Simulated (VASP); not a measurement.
Given:

```
CELL_PARAMETERS angstrom
      3.89788     0.00000     0.00000
      0.00000     3.89788     0.00000
      0.00000     0.00000     3.89788
ATOMIC_POSITIONS crystal
  Tl 0.00000 0.00000 0.00000
  Br 0.50000 0.50000 0.50000
```

Method: PBE GGA with D3 dispersion (Becke-Johnson damping), VASP's PBE PAW potentials (set 64) (plane waves; VASP). Run with 520 eV cut-off, 7×7×7 Γ-centred mesh, Gaussian smearing of 0.050 eV, potentials Tl_d Br.

Give the stress tensor in GPa (positive for a compressed cell).

```
1.54  0.00  0.00
0.00  1.54  0.00
0.00  0.00  1.54
```
The pressure is its mean diagonal, 1.54 GPa.

The compound is TlBr in the CsCl type structure. This cell is one point of a volume scan, at 0.94 of the reference volume.
